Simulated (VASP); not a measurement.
Output of a VASP run:

**OSZICAR**
```
       N       E                     dE             d eps       ncg     rms          rms(c)
DAV:   1     0.707334219716E+02    0.70733E+02   -0.67929E+03  4944   0.130E+03
DAV:   2    -0.170442578326E+02   -0.87778E+02   -0.81148E+02  4716   0.250E+02
DAV:   3    -0.189017350992E+02   -0.18575E+01   -0.18203E+01  5310   0.526E+01
DAV:   4    -0.189236219027E+02   -0.21887E-01   -0.21881E-01  6200   0.452E+00
DAV:   5    -0.189239539707E+02   -0.33207E-03   -0.33206E-03  5424   0.477E-01    0.169E+01
DAV:   6    -0.169541713700E+02    0.19698E+01   -0.16054E+01  4862   0.787E+01    0.857E+00
DAV:   7    -0.172727553905E+02   -0.31858E+00   -0.44054E+00  5242   0.533E+01    0.123E+01
DAV:   8    -0.167484200753E+02    0.52434E+00   -0.29614E+00  5670   0.395E+01    0.466E+00
DAV:   9    -0.167319534355E+02    0.16467E-01   -0.85404E-02  6518   0.618E+00    0.214E+00
DAV:  10    -0.167149356890E+02    0.17018E-01   -0.14948E-02  7038   0.256E+00    0.548E-01
DAV:  11    -0.167149835891E+02   -0.47900E-04   -0.19965E-03  6682   0.710E-01    0.271E-01
DAV:  12    -0.167150005643E+02   -0.16975E-04   -0.33470E-04  7432   0.374E-01    0.646E-02
DAV:  13    -0.167149937251E+02    0.68392E-05   -0.67227E-05  7964   0.173E-01    0.186E-02
DAV:  14    -0.167149945426E+02   -0.81746E-06   -0.50606E-06  4440   0.426E-02
   1 F= -.16714995E+02 E0= -.16715288E+02  d E =-.167150E+02  mag=     4.4949
       N       E                     dE             d eps       ncg     rms          rms(c)
DAV:   1    -0.167154102142E+02   -0.41649E-03   -0.63337E-03  4716   0.148E+00    0.189E-01
DAV:   2    -0.167157237029E+02   -0.31349E-03   -0.60844E-03  5038   0.188E+00    0.408E-01
DAV:   3    -0.167150985501E+02    0.62515E-03   -0.54670E-03  5330   0.199E+00    0.188E-01
DAV:   4    -0.167149811790E+02    0.11737E-03   -0.40024E-04  6022   0.521E-01    0.483E-02
DAV:   5    -0.167149766984E+02    0.44806E-05   -0.20694E-05  4982   0.589E-02    0.180E-02
DAV:   6    -0.167149721669E+02    0.45315E-05   -0.28544E-06  2684   0.263E-02    0.484E-03
DAV:   7    -0.167149722783E+02   -0.11144E-06   -0.84936E-07  2436   0.129E-02
   2 F= -.16714972E+02 E0= -.16715273E+02  d E =0.222643E-04  mag=     4.4964
       N       E                     dE             d eps       ncg     rms          rms(c)
DAV:   1    -0.167152661918E+02   -0.29402E-03   -0.39673E-03  4704   0.117E+00    0.150E-01
DAV:   2    -0.167154653778E+02   -0.19919E-03   -0.38146E-03  4988   0.149E+00    0.321E-01
DAV:   3    -0.167150723204E+02    0.39306E-03   -0.33585E-03  5288   0.157E+00    0.147E-01
DAV:   4    -0.167150009154E+02    0.71405E-04   -0.24750E-04  5994   0.409E-01    0.378E-02
DAV:   5    -0.167149985702E+02    0.23452E-05   -0.12719E-05  4722   0.454E-02    0.140E-02
DAV:   6    -0.167149961139E+02    0.24563E-05   -0.15982E-06  2388   0.190E-02    0.372E-03
DAV:   7    -0.167149961476E+02   -0.33700E-07   -0.49154E-07  2358   0.968E-03
   3 F= -.16714996E+02 E0= -.16715291E+02  d E =-.160500E-05  mag=     4.4953
```

### OUTCAR
```
------------------------ aborting loop because EDIFF is reached ----------------------------------------
  FORCE on cell =-STRESS in cart. coord.  units (eV):
  Direction    XX          YY          ZZ          XY          YZ          ZX
  --------------------------------------------------------------------------------------
  Total       -0.0040111     -0.0040111     -0.0040111     -0.0000000     -0.0000000     -0.0000000
  in kB       -0.2933570     -0.2933570     -0.2933570     -0.0000000     -0.0000000     -0.0000000
  external PRESSURE =      -0.2933570 kB  Pullay stress =       0.0000000 kB
  volume of cell :       21.91
      direct lattice vectors                 reciprocal lattice vectors
     2.798081081 -0.000000000 -0.000000000     0.357387785  0.000000000  0.000000000
    -0.000000000  2.798081081 -0.000000000     0.000000000  0.357387785  0.000000000
    -0.000000000  0.000000000  2.798081081     0.000000000  0.000000000  0.357387785
  FREE ENERGIE OF THE ION-ELECTRON SYSTEM (eV)
  ---------------------------------------------------
  free  energy   TOTEN  =       -16.7149961476 eV

  energy  without entropy=      -16.7158809081  energy(sigma->0) =      -16.71529107

 total charge

# of ion       s       p       d       tot
------------------------------------------
    1        0.496   0.575   6.188   7.260
    2        0.505   0.556   7.262   8.323
--------------------------------------------------
tot          1.001   1.131  13.451  15.583

 magnetization (x)

# of ion       s       p       d       tot
------------------------------------------
    1       -0.001  -0.037   2.764   2.726
    2       -0.009  -0.043   1.805   1.753
--------------------------------------------------
tot         -0.009  -0.080   4.568   4.479

 reached required accuracy - stopping structural energy minimisation
```
(Selected blocks of OUTCAR.)

**POSCAR**
```
FeCo
1
    2.7977782721    -0.0000000000     0.0000000000
    0.0000000000     2.7977782721     0.0000000000
    0.0000000000    -0.0000000000     2.7977782721
Fe Co
1 1
Direct
  0.0000000000   0.0000000000   0.0000000000
  0.5000000000   0.5000000000   0.5000000000
```

Problem. Reconstruct the remaining input files.

Solution. Several could match; the one computed here: the input of the run itself, PBEsol GGA, plane waves, VASP's PBE PAW potentials (set 64).

### INCAR
```
# general
SYSTEM  = FeCo
PREC    = Accurate
ENCUT   = 400
LREAL   = .False.
LASPH   = .True.

# electronic loop
EDIFF   = 1E-6
NELM    = 100
ALGO    = Normal
LMAXMIX = 4

# smearing
ISMEAR  = 1
SIGMA   = 0.1

# functional
GGA     = PS

# spin
ISPIN   = 2
MAGMOM  = 2.7 1.8

# ions
IBRION  = 2
NSW     = 60
ISIF    = 3
EDIFFG  = -0.01

# output
LWAVE   = .False.
LCHARG  = .False.
LORBIT  = 10
```

**KPOINTS**
```
Automatic mesh
0
Gamma
12 12 12
0 0 0
```

POTCAR, in this order: Fe Co (PBE.64 set). Program: vasp_std.

The structure was generated: FeCo was put into the CsCl type (Pm-3m), which need not be its known phase. This run relaxes it. Symmetry was kept, so distortions that lower it aren't found. The start is the result of an earlier pass.
